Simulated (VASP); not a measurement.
Consider the following.

```
AuCu3
1.0
    3.74307     0.00000     0.00000
    0.00000     3.74307     0.00000
    0.00000     0.00000     3.74307
Cu Au
3 1
Cartesian
  0.00000   1.87153   1.87153
  1.87153   0.00000   1.87153
  1.87153   1.87153   0.00000
  0.00000   0.00000   0.00000
```

Calculation: optB88-vdW, VASP's PBE PAW potentials (set 64) (plane waves; VASP). Settings: 520 eV cut-off, 8×8×8 Γ-centred mesh, first-order Methfessel-Paxton smearing of 0.10 eV, potentials Cu Au.

Task: Give the stress tensor in GPa (positive for a compressed cell).

Result: 
```
4.98  0.00  0.00
0.00  4.98  0.00
0.00  0.00  4.98
```
The pressure is its mean diagonal, 4.98 GPa.

The compound is Cu3Au in the L1_2 structure. This cell is one point of a volume scan, at 0.97 of the reference volume.
